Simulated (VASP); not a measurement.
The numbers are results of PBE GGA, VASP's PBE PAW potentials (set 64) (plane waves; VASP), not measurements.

The input files of a VASP run:

**KPOINTS**
```
Automatic mesh
0
Gamma
6 6 1
0 0 0
```

**INCAR**
```
LDIPOL=.True.
NELMIN=4
SIGMA=0.05   ! width (eV)
LMAXMIX=4   ! l cut-off of mixed one-centre charges
IDIPOL=3
ALGO=Normal   ! blocked Davidson
DIPOL=0.5 0.5 0.5
SYSTEM=CdO(100) slab
ISMEAR=0   ! Gaussian
LORBIT=11   ! lm-projected
LVHAR=.True.
NELM=100   ! most electronic steps
PREC=Normal
GGA=PE
EDIFF=1E-6
LREAL=.False.   ! projection in real space or not
ENCUT=450   ! plane-wave cut-off (eV)
LASPH=.True.   ! aspherical one-centre terms
LCHARG=.False.
LWAVE=.False.
```

### POSCAR
```
CdO(100) slab
1.0
  3.3818138864   0.0000000000   0.0000000000
  0.0000000000   3.3818138864   0.0000000000
  0.0000000000   0.0000000000  24.8288527325
Cd O
4 4
Direct
  0.0000000000   0.5000000000   0.3558630061
  0.5000000000   0.0000000000   0.4515428049
  0.0000000000   0.5000000000   0.5484571951
  0.5000000000   0.0000000000   0.6441369939
  0.0000000000   0.5000000000   0.4518362314
  0.5000000000   0.0000000000   0.3554337846
  0.0000000000   0.5000000000   0.6445662154
  0.5000000000   0.0000000000   0.5481637686
```

POTCAR, in this order: Cd O (PBE.64 set). Program: vasp_std. Read from the step before: WAVECAR.

The resulting files:

**OSZICAR**
```
       N       E                     dE             d eps       ncg     rms          rms(c)
DAV:   1    -0.301493238674E+02   -0.30149E+02   -0.28948E-05   946   0.227E-02    0.850E-03
DAV:   2    -0.301493252682E+02   -0.14008E-05   -0.64808E-05   969   0.385E-02    0.191E-02
DAV:   3    -0.301493218845E+02    0.33837E-05   -0.25510E-05   873   0.205E-02    0.231E-03
DAV:   4    -0.301493219398E+02   -0.55268E-07   -0.20258E-06   689   0.700E-03
   1 F= -.30149322E+02 E0= -.30147963E+02  d E =-.271831E-02
```

### OUTCAR
```
------------------------ aborting loop because EDIFF is reached ----------------------------------------
  FORCE on cell =-STRESS in cart. coord.  units (eV):
  Direction    XX          YY          ZZ          XY          YZ          ZX
  --------------------------------------------------------------------------------------
  Total       -4.7401070     -4.7401070     -0.9547963      0.0000000      0.0000000      0.0000000
  in kB      -26.7450040    -26.7450040     -5.3872268      0.0000000      0.0000000      0.0000000
  external PRESSURE =     -19.6257449 kB  Pullay stress =       0.0000000 kB
  volume of cell :      283.96
      direct lattice vectors                 reciprocal lattice vectors
     3.381813886  0.000000000  0.000000000     0.295699300  0.000000000  0.000000000
     0.000000000  3.381813886  0.000000000     0.000000000  0.295699300  0.000000000
     0.000000000  0.000000000 24.828852732     0.000000000  0.000000000  0.040275723
 POSITION                                       TOTAL-FORCE (eV/Angst)
 -----------------------------------------------------------------------------------
      0.00000      1.69091      8.83567         0.000000     -0.000000      0.013330
      1.69091      0.00000     11.21129        -0.000000     -0.000000      0.001756
      0.00000      1.69091     13.61756         0.000000     -0.000000     -0.001756
      1.69091      0.00000     15.99318        -0.000000     -0.000000     -0.013330
      0.00000      1.69091     11.21858        -0.000000      0.000000      0.018612
      1.69091      0.00000      8.82501         0.000000     -0.000000     -0.007964
      0.00000      1.69091     16.00384         0.000000     -0.000000      0.007964
      1.69091      0.00000     13.61028         0.000000     -0.000000     -0.018612
 -----------------------------------------------------------------------------------
    total drift:                                0.000000      0.000000      0.000000
  FREE ENERGIE OF THE ION-ELECTRON SYSTEM (eV)
  ---------------------------------------------------
  free  energy   TOTEN  =       -30.1493219398 eV

  energy  without entropy=      -30.1466036327  energy(sigma->0) =      -30.14796279

 total charge

# of ion       s       p       d       tot
------------------------------------------
    1        0.338   0.207   9.618  10.163
    2        0.333   0.237   9.639  10.209
    3        0.333   0.237   9.639  10.209
    4        0.338   0.207   9.618  10.163
    5        1.585   3.337   0.000   4.922
    6        1.584   3.301   0.000   4.885
    7        1.584   3.301   0.000   4.885
    8        1.585   3.337   0.000   4.922
--------------------------------------------------
tot          7.681  14.162  38.515  60.359
```
(Selected blocks of OUTCAR.)

At this cut-off the stress carries a Pulay error, which pulls relaxed volumes low.

The cell is a thin slab with vacuum, built from CdO (rock salt): (100) face.
